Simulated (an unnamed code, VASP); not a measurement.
# LuP (wurtzite type (invented)) in two plane-wave programs

Aim: how closely do two programs agree when they are given the same cell, functional and k mesh? The cell is generated by rule, not measured, and may not be a known phase. The cell is taken from a series of runs on this material, whose earlier steps may have relaxed, scaled, displaced or heated it; both programs get it as it stands.

Calculated with the unnamed code; plane waves, with VASP 6.6.1 beside it; PBEsol.

## 1. Starting point

The structure is hexagonal, space group P6_3mc (No. 186). Conventional cell: a = 4.850 Å, b = 4.850 Å, c = 7.920 Å, α = 90.00°, β = 90.00°, γ = 120.00°. Nearest to Lu lie 4 P at 2.97 Å. Nearest to P lie 4 Lu at 2.97 Å. Farther neighbours are not listed.

## 2. The unnamed code: single point, PBEsol

The unnamed code runs on its default PAW (the set named soft_2) files.

A single point takes one fixed geometry, so differences don't come from the geometry; what else differs is listed under the comparison.

Contents of input.yaml:

```yaml
crystal:
  lattice:
    - [4.849987, 0.0, 0.0]
    - [-2.424993, 4.200212, 0.0]
    - [0.0, 0.0, 7.92003]
  atoms:
    - { symbol: Lu, position: [0.333333, 0.666667, 0.0] }
    - { symbol: Lu, position: [0.666667, 0.333333, 0.5] }
    - { symbol: P, position: [0.333333, 0.666667, 0.375] }
    - { symbol: P, position: [0.666667, 0.333333, 0.875] }
kpoints:
  mp_grid: { grid: [6, 6, 2] }
hamiltonian:
  xc: pbesol
scf:
  occupations: { method: gaussian, width: 0.1 }
output:
  forces: true
  stress: true
  eigenvalues: true
```

Launch:

```console
dft run input.yaml --threads 2 --pin off --max-ram 5120MiB --backend cpu --events-out ev --progress --plain --runs-dir out
```

Numbers of over 12 decimals in the logs are rounded to 6 here.

Output:

```text
Warning: the atoms were moved onto the symmetric positions of the space group found under crystal.symmetry.tolerance 1.0e-5 (fractional; no operation is sought that the atoms, as they stand in a round, miss by more than twice it, and no atom is moved by as much as it), and the run uses the moved positions. Before a round's move an operation carried an atom to 4.85e-6 Å from where it should land, the largest such dist [...]
Engine: dft, aarch64-unknown-linux-gnu
Pseudopotentials: kind: paw
Pseudopotential: Lu, paw, valence charge 25, recommended cutoff 420 eV (normal), Lu.paw
Pseudopotential: P, paw, valence charge 5, recommended cutoff 420 eV (normal), P.paw
Functional definition: PBEsol
  exchange = pbesol_x
  correlation = pbesol_c
Crystal: 4 atoms, lattice volume = 161.339 Å³
Basis set: ecut = 420 eV, 3141 PW (Γ), exchange–correlation on 72×72×108 points (8 copies of the dense FFT grid, shifted against one another)
Bands: 36, of which v1, the nominal top of the filled ones, is band 30 counted from 1 (29 counted from 0)
Symmetry: 12 space group operations
Space group: P63mc (ITA 186), of the structure as read, at distance tolerance 5.4e-5 Å
k-points: 14 of 72
Non-local potential: Lu, projectors of the file, l = 0: 3, l = 1: 2, l = 2: 2, l = 3: 3
Non-local potential: P, projectors of the file, l = 0: 2, l = 1: 2, l = 2: 2
PAW form: soft (Blöchl's): semilocal exchange-correlation on the pseudo side does not see the compensation charge
PAW frozen core: Lu, regenerated for the run's functional, and the local potential with it (the file was generated under x = pbe(κ = 0.804, μ = 0.219515), c = pbe(β = 0.066725))
PAW frozen core: P, regenerated for the run's functional, and the local potential with it (the file was generated under x = pbe(κ = 0.804, μ = 0.219515), c = pbe(β = 0.066725))
PAW one-centre angular grid: Lu, 590 points (default); XC on 64 Gauss nodes
PAW one-centre angular grid: P, 110 points (default); XC on 64 Gauss nodes
Initial density: superposition of atomic densities (neutral atoms: chi_scale 0, normalization atom), corrected by the library's trained network
Initial wavefunctions: pseudopotential atomic-orbital guess
Functional: x = pbesol(κ = 0.804, μ = 0.123457), c = pbesol(β = 0.046)
SCF iter   1: F=—  HF=-30704.728498 eV  |F-HF|=—  |Δ(HF+E_count)|=         —  Δρ=1.72e-3  dr2=6.93e-3  ethr=1.77e-3  ⟨swp⟩=6.3  Hψ=2268  notcnv=0
preconditioner: auto → Resta (q_TF=auto, 2.314 Å⁻¹)  ε∞=8.4  [insulator: Δε(μ)=1.707 eV  Ē_g=7.112 eV  σ=0.100 eV  W_gap=1.00  n_scr=34 (ndim 8)  ℏωp=19.4 eV  f_vac=0.160  D(μ)=0.00/eV (n_scr^D=0)  ε∞_Penn≈8.4]
SCF iter   2: F=—  HF=-30704.727148 eV  |F-HF|=—  |Δ(HF+E_count)|=   1.35e-3  Δρ=1.08e-3  dr2=2.30e-3  ethr=1.16e-5  ⟨swp⟩=3.4  Hψ=1415  notcnv=0  defer=6
SCF iter   3: F=—  HF=-30704.727333 eV  |F-HF|=—  |Δ(HF+E_count)|=   1.85e-4  Δρ=6.63e-4  dr2=9.89e-4  ethr=3.83e-6  ⟨swp⟩=2.6  Hψ=883  notcnv=0  defer=6
SCF iter   4: F=—  HF=-30704.727294 eV  |F-HF|=—  |Δ(HF+E_count)|=   3.91e-5  Δρ=2.09e-4  dr2=1.42e-4  ethr=1.65e-6  ⟨swp⟩=2.0  Hψ=820  notcnv=0  defer=6
SCF iter   5: F=—  HF=-30704.727335 eV  |F-HF|=—  |Δ(HF+E_count)|=   4.14e-5  Δρ=1.03e-4  dr2=2.03e-5  ethr=2.37e-7  ⟨swp⟩=2.0  Hψ=900  notcnv=0  defer=6
SCF iter   6: F=—  HF=-30704.727349 eV  |F-HF|=—  |Δ(HF+E_count)|=   1.36e-5  Δρ=3.30e-5  dr2=2.75e-6  ethr=3.39e-8  ⟨swp⟩=2.0  Hψ=880  notcnv=0  defer=6
SCF iter   7: F=—  HF=-30704.727352 eV  |F-HF|=—  |Δ(HF+E_count)|=   3.30e-6  Δρ=1.03e-5  dr2=2.41e-7  ethr=4.58e-9  ⟨swp⟩=2.0  Hψ=794  notcnv=0  defer=6
SCF iter   8: F=-30704.727352 eV  HF=-30704.727352 eV  |F-HF|=1.79e-8  |Δ(HF+E_count)|=   1.89e-7  Δρ=4.91e-6  dr2=3.73e-8  ethr=1.67e-10  ⟨swp⟩=12.4  Hψ=3223  notcnv=0
SCF 1 converged in 8 iterations: F = -30704.727352 eV  dr2 = 3.73e-8
  greatest PAW one-centre occupation: 0.998 electrons in one spin orbital (limit 2), on the Lu atom at site 1 (counted from 0), in its partial waves of l = 0
SCF converged after 8 iterations
Free energy (F): -30704.727352 eV
Harris-Foulkes:  -30704.727352 eV  (|F-HF|=1.79e-8)
Internal energy: -30704.727352 eV  (E = F + TS)
E sigma→0 (E₀):  -30704.727352 eV
Fermi energy:    4.816037 eV
--- Per-component energies (eV) ---
  E_band       = -486.728802
  E_kinetic    = 951.412045
  E_local      = -17376.480480  (includes V_loc(G=0)·N_el)
  E_nonlocal   = 1232.624386
  E_hartree    = 7319.371570
  E_xc         = -544.089796
  E_vxc        = -621.930560  (∫ρ·V_xc dr)
  E_paw        = -15616.893203  (= ΣΔE_a)
  E_vpaw       = 688.917385  (= ΣTr[D̂ρ^β])
  E_aug_tail   = 0.000068  (compensation charges beyond the density's cutoff)
  E_ewald      = -6673.148471
  E_core_change = 2.476527  (= ΣΔE_core)
  E_smearing   = -0.000000  (= −TS)
  E_closure    = -0.000000  (closes the sum)
  Σ components = -30704.727352   (vs F -30704.727352, Δ=0.00e0)
--- Forces (eV/Å), atoms counted from 1 ---
  atom   1  Lu     0.00000000    -0.00000000    -0.10495267
  atom   2  Lu     0.00000000     0.00000000    -0.10495267
  atom   3  P      0.00000000    -0.00000000     0.10491712
  atom   4  P     -0.00000000     0.00000000     0.10491712
  max |Σ_I F_I| component: 7.11e-5 eV/Å
--- Stress (GPa, compression-positive) ---
      -11.086910       0.000000       0.000000
        0.000000     -11.086910       0.000000
        0.000000       0.000000     -11.960837
  P = ⅓ Tr σ = -11.3782 GPa (-113.782 kbar)
--- Band table (eV; the first three rows and the last of 14) ---
  k-point 0: bands = [... 26 lower, 3.6391, 3.6391, 3.7415, 3.7415, 5.6792, 6.8178, 6.8365, 6.8365, ... 2 higher]
  k-point 1: bands = [... 26 lower, 3.6767, 3.6767, 3.6767, 3.6767, 7.1205, 7.1205, 7.3182, 7.3182, ... 2 higher]
  k-point 2: bands = [... 26 lower, 3.4271, 3.6755, 3.6844, 3.7831, 6.4081, 6.5205, 6.7853, 6.8209, ... 2 higher]
  k-point 13: bands = [... 26 lower, 3.2226, 3.2226, 3.9450, 3.9450, 6.4660, 6.4660, 6.9448, 6.9448, ... 2 higher]
```

It took 4.2 s on 2 threads of Arm Neoverse V1, shared host.

The run ends at a pressure of -11.38 GPa, with forces up to 0.10 eV/Å.

## 3. VASP: single point, PBEsol

The same cell, functional, mesh and smearing now go to VASP, with its own data sets.

Lines of VASP's logs that name or quote its potential files are left out.

Contents of INCAR:

```
ALGO = Normal
EDIFF = 1E-7
ENCUT = 520
GGA = PS
ISIF = 2
ISMEAR = 0
LASPH = T
LCHARG = F
LREAL = F
LWAVE = F
NBANDS = 38
NELM = 100
PREC = Accurate
SIGMA = 0.1
```

Contents of POSCAR:

```
LuP
1.0
    4.8499870000      0.0000000000      0.0000000000
   -2.4249930000      4.2002120000      0.0000000000
    0.0000000000      0.0000000000      7.9200300000
Lu P
2 2
Direct
    0.3333330000      0.6666670000      0.0000000000
    0.6666670000      0.3333330000      0.5000000000
    0.3333330000      0.6666670000      0.3750000000
    0.6666670000      0.3333330000      0.8750000000
```

Contents of KPOINTS:

```
k-points
0
Gamma
  6 6 2
```

PAW data sets: Lu and P (PBE family, release 64).

Launch:

```console
mpirun -np 1 vasp_std > vasp.out
```

Output:

```text
[banner, memory and clock lines left out]
POSCAR found type information on POSCAR LuP
 POSCAR found :  2 types and       4 ions
|                                                                             |
|                                                                             |
|     You enforced a specific xc type in the INCAR file but a different       |
|     [... a line on the potential file left out ...]
|     I HOPE YOU KNOW WHAT YOU ARE DOING!                                     |
|                                                                             |

 LDA part: xc-table for (Slater+PW92), standard interpolation
 POSCAR, INCAR and KPOINTS ok, starting setup
 FFT: planning ... GRIDC
 FFT: planning ... GRID_SOFT
 FFT: planning ... GRID
 WAVECAR not read
 entering main loop
N       E                     dE             d eps       ncg     rms          rms(c)
DAV:   1     0.488180696656E+03    0.48818E+03   -0.23408E+04  1446   0.447E+03
DAV:   2     0.488542269136E+02   -0.43933E+03   -0.41909E+03  1280   0.710E+02
DAV:   3    -0.165934560120E+02   -0.65448E+02   -0.64318E+02  1176   0.166E+02
DAV:   4    -0.248990949003E+02   -0.83056E+01   -0.82406E+01  1680   0.430E+01
DAV:   5    -0.253291692062E+02   -0.43007E+00   -0.42927E+00  1576   0.911E+00    0.951E+00
DAV:   6    -0.231431547486E+02    0.21860E+01   -0.79554E+00  1672   0.216E+01    0.487E+00
DAV:   7    -0.231164004857E+02    0.26754E-01   -0.17227E+00  1592   0.445E+00    0.169E+00
DAV:   8    -0.231147932965E+02    0.16072E-02   -0.25894E-01  1440   0.410E+00    0.533E-01
DAV:   9    -0.231134311010E+02    0.13622E-02   -0.30786E-02  1496   0.116E+00    0.234E-01
DAV:  10    -0.231153431040E+02   -0.19120E-02   -0.69893E-03  1698   0.431E-01    0.196E-01
DAV:  11    -0.231153893956E+02   -0.46292E-04   -0.32801E-03  1472   0.442E-01    0.333E-02
DAV:  12    -0.231154434731E+02   -0.54078E-04   -0.41852E-04  1510   0.889E-02    0.141E-02
DAV:  13    -0.231154701216E+02   -0.26648E-04   -0.10343E-04  1426   0.770E-02    0.254E-02
DAV:  14    -0.231154601473E+02    0.99743E-05   -0.57304E-05  1460   0.641E-02    0.270E-03
DAV:  15    -0.231154606790E+02   -0.53168E-06   -0.60797E-06  1504   0.113E-02    0.216E-03
DAV:  16    -0.231154607103E+02   -0.31363E-07   -0.32797E-07  1182   0.303E-03
   1 F= -.23115461E+02 E0= -.23115461E+02  d E =-.925934E-12
```

Hardware: 1 MPI rank of an x86-64 processor (model not recorded), shared host.

Parts of OUTCAR (step 3):

```text
 ion  position               nearest neighbor table
   1  0.333  0.667  0.000-   4 2.97   4 2.97   4 2.97   3 2.97
   2  0.667  0.333  0.500-   3 2.97   3 2.97   3 2.97   4 2.97
   3  0.333  0.667  0.375-   2 2.97   2 2.97   2 2.97   1 2.97
   4  0.667  0.333  0.875-   1 2.97   1 2.97   1 2.97   2 2.97

----------------------------------------------------------------------------------------

  volume of cell :     161.3387

  direct lattice vectors                    reciprocal lattice vectors
     4.849987000  0.000000000  0.000000000     0.206186120  0.119041586  0.000000000
    -2.424993000  4.200212000  0.000000000     0.000000000  0.238083221  0.000000000
     0.000000000  0.000000000  7.920030000     0.000000000  0.000000000  0.126262148

 Following reciprocal coordinates:
            Coordinates               Weight
  0.000000  0.000000  0.000000      1.000000
  0.166667 -0.000000  0.000000      6.000000
  0.333333 -0.000000  0.000000      6.000000
  0.500000 -0.000000  0.000000      3.000000
  0.166667  0.166667  0.000000      6.000000
  0.333333  0.166667  0.000000     12.000000
  0.333333  0.333333  0.000000      2.000000
  0.000000  0.000000  0.500000      1.000000
  0.166667 -0.000000  0.500000      6.000000
  0.333333 -0.000000  0.500000      6.000000
  0.500000 -0.000000  0.500000      3.000000
  0.166667  0.166667  0.500000      6.000000
  0.333333  0.166667  0.500000     12.000000
  0.333333  0.333333  0.500000      2.000000
   k-points           NKPTS =     14   k-points in BZ     NKDIM =     14   number of bands    NBANDS=     38
   number of dos      NEDOS =    301   number of ions     NIONS =      4
   total plane-waves  NPLWV =  77760
   dimension x,y,z NGX =    36 NGY =   36 NGZ =   60
   dimension x,y,z NGXF=    72 NGYF=   72 NGZF=  120
[...]
13      -5.2482      2.00000
     14      -5.2482      2.00000
     15      -5.2468      2.00000
     16      -5.2467      2.00000
     17      -5.2383      2.00000
     18      -5.2383      2.00000
     19      -5.2378      2.00000
     20      -5.2377      2.00000
     21      -5.2369      2.00000
     22      -5.2369      2.00000
     23      -5.2220      2.00000
     24      -5.2220      2.00000
     25      -1.7870      2.00000
     26      -1.7870      2.00000
     27      -0.7918      2.00000
     28      -0.7918      2.00000
     29      -0.6652      2.00000
     30      -0.6652      2.00000
     31       2.6370      0.00000
     32       2.6370      0.00000
     33       2.9166      0.00000
     34       2.9166      0.00000
     35       3.3710      0.00000
     36       3.3710      0.00000
     37       3.5663      0.00000
     38       3.5663      0.00000

 k-point    10 :       0.3333   -0.0000    0.5000
  band No.  band energies     occupation
      1     -56.6858      2.00000
      2     -56.6858      2.00000
      3     -27.2690      2.00000
      4     -27.2690      2.00000
      5     -27.2628      2.00000
      6     -27.2628      2.00000
      7     -27.2623      2.00000
      8     -27.2623      2.00000
      9      -8.1343      2.00000
     10      -8.1343      2.00000
     11      -5.2473      2.00000
     12      -5.2472      2.00000
     13      -5.2470      2.00000
     14      -5.2470      2.00000
     15      -5.2449      2.00000
     16      -5.2449      2.00000
     17      -5.2403      2.00000
     18      -5.2403      2.00000
     19      -5.2401      2.00000
     20      -5.2401      2.00000
     21      -5.2375      2.00000
     22      -5.2375      2.00000
     23      -5.2266      2.00000
     24      -5.2266      2.00000
     25      -2.0579      2.00000
     26      -2.0579      2.00000
     27      -0.7374      2.00000
     28      -0.7374      2.00000
     29      -0.5906      2.00000
     30      -0.5905      2.00000
     31       2.2030      0.00000
     32       2.2030      0.00000
     33       3.0088      0.00000
     34       3.0088      0.00000
     35       3.0417      0.00000
     36       3.0417      0.00000
     37       4.0898      0.00000
     38       4.0910      0.00000

 k-point    11 :       0.5000   -0.0000    0.5000
  band No.  band energies     occupation
      1     -56.6858      2.00000
      2     -56.6858      2.00000
      3     -27.2710      2.00000
      4     -27.2709      2.00000
      5     -27.2634      2.00000
      6     -27.2633      2.00000
      7     -27.2622      2.00000
      8     -27.2622      2.00000
      9      -8.0566      2.00000
     10      -8.0565      2.00000
     11      -5.2466      2.00000
     12      -5.2465      2.00000
     13      -5.2460      2.00000
     14      -5.2460      2.00000
     15      -5.2430      2.00000
     16      -5.2430      2.00000
     17      -5.2415      2.00000
     18      -5.2415      2.00000
     19      -5.2410      2.00000
     20      -5.2409      2.00000
     21      -5.2377      2.00000
     22      -5.2377      2.00000
     23      -5.2311      2.00000
     24      -5.2311      2.00000
     25      -2.1980      2.00000
     26      -2.1980      2.00000
     27      -0.6544      2.00000
     28      -0.6544      2.00000
     29      -0.5571      2.00000
     30      -0.5571      2.00000
     31       2.0914      0.00000
     32       2.0914      0.00000
     33       2.6321      0.00000
     34       2.6322      0.00000
     35       3.2654      0.00000
     36       3.2654      0.00000
     37       3.8371      0.00000
     38       3.8416      0.00000

 k-point    12 :       0.1667    0.1667    0.5000
  band No.  band energies     occupation
      1     -56.6858      2.00000
      2     -56.6858      2.00000
      3     -27.2677      2.00000
      4     -27.2677      2.00000
      5     -27.2632      2.00000
      6     -27.2632      2.00000
      7     -27.2621      2.00000
      8     -27.2621      2.00000
      9      -8.1725      2.00000
     10      -8.1724      2.00000
     11      -5.2481      2.00000
     12      -5.2480      2.00000
     13      -5.2471      2.00000
     14      -5.2471      2.00000
     15      -5.2454      2.00000
     16      -5.2453      2.00000
     17      -5.2401      2.00000
     18      -5.2401      2.00000
     19      -5.2389      2.00000
     20      -5.2388      2.00000
     21      -5.2378      2.00000
     22      -5.2378      2.00000
     23      -5.2250      2.00000
     24      -5.2250      2.00000
     25      -1.9542      2.00000
     26      -1.9542      2.00000
     27      -0.8382      2.00000
     28      -0.8382      2.00000
     29      -0.5947      2.00000
     30      -0.5946      2.00000
     31       2.3844      0.00000
     32       2.3844      0.00000
     33       2.7961      0.00000
     34       2.7961      0.00000
     35       3.2639      0.00000
     36       3.2639      0.00000
     37       4.0998      0.00000
     38       4.1021      0.00000

------------------------ aborting loop because EDIFF is reached ----------------------------------------

  FORCE on cell =-STRESS in cart. coord.  units (eV):
  Direction    XX          YY          ZZ          XY          YZ          ZX
  --------------------------------------------------------------------------------------
  augment   161.68392   161.68408   161.71609     0.00018     0.00002    -0.00004
  -------------------------------------------------------------------------------------
  Total      -11.1305378    -11.1305381    -12.0069154     -0.0000013      0.0000000      0.0000000
  in kB     -110.5320231   -110.5320258   -119.2349077     -0.0000132      0.0000000      0.0000000
  external PRESSURE =    -113.4329855 kB  Pullay stress =       0.0000000 kB

 VOLUME and BASIS-vectors are now :
 -----------------------------------------------------------------------------
  energy-cutoff  :      520.00
  volume of cell :      161.34
      direct lattice vectors                 reciprocal lattice vectors
     4.849987000  0.000000000  0.000000000     0.206186120  0.119041586  0.000000000
    -2.424993000  4.200212000  0.000000000     0.000000000  0.238083221  0.000000000
     0.000000000  0.000000000  7.920030000     0.000000000  0.000000000  0.126262148

 POSITION                                       TOTAL-FORCE (eV/Angst)
 -----------------------------------------------------------------------------------
     -0.00000      2.80014      0.00000        -0.000000     -0.000000     -0.105070
      2.42500      1.40007      3.96001         0.000000     -0.000000     -0.105070
     -0.00000      2.80014      2.97001         0.000000      0.000000      0.105070
      2.42500      1.40007      6.93003        -0.000000     -0.000000      0.105070
 -----------------------------------------------------------------------------------
    total drift:                               -0.005500      0.003175      0.000190

  FREE ENERGIE OF THE ION-ELECTRON SYSTEM (eV)
  ---------------------------------------------------
  free  energy   TOTEN  =       -23.1154607103 eV

  energy  without entropy=      -23.1154607103  energy(sigma->0) =      -23.11546071

[... 2 further parts left out ...]
```

The run ends at a pressure of -11.34 GPa, with forces up to 0.11 eV/Å.

## 4. Differences

Known differences besides the potentials themselves: the cutoff is 420 eV in the unnamed code and 520 eV in VASP; the unnamed code makes its cores anew for this functional, VASP keeps those of its PBE data sets. Total energies have different zeros and are not compared.

Compared:

```
              quantity  unnamed   VASP  difference
        pressure (GPa)  -11.38  -11.34       -0.03
gap on the k mesh (eV)   1.734   1.740      -0.006
```

Forces (eV/Å; atoms numbered as in POSCAR):

```
atom       unnamed x, y, z          VASP x, y, z
 Lu1  0.000, 0.000, -0.105  0.000, 0.000, -0.105
 Lu2  0.000, 0.000, -0.105  0.000, 0.000, -0.105
  P3   0.000, 0.000, 0.105   0.000, 0.000, 0.105
  P4   0.000, 0.000, 0.105   0.000, 0.000, 0.105
```

The forces differ by 0.1 meV/Å r.m.s., which is 0.1 % of the r.m.s. force of 0.061 eV/Å (both taken over all components). A gap on the mesh is an upper bound, since the band edges may lie between its points.

## 5. Outcome

```json
{
  "difference in gap on the k mesh (single point, PBEsol)": "-0.0063 eV"
}
```

In words: The difference in gap on the k mesh is -0.0063 eV (single point, PBEsol), within the 0.08 eV picked in this series as the mark of a large difference. Such differences can come from data sets, numerical settings and the points named under the comparisons, not from the functional's error against experiment.

[Lines on the potential files, build, host, timing and source positions are cut from VASP's logs without a mark.]

[Logs are printed without paths, hosts, clocks, repeated set-up lines and the standing remarks that a program may print on its own settings, such as how far it seeks lower states.]

[Hosts, paths, dates, database ids (printed as entryN), source tags and the programs' standing remarks are cut or masked in the printed files.]

[VASP runs that did not converge can be left out without a line of their own.]
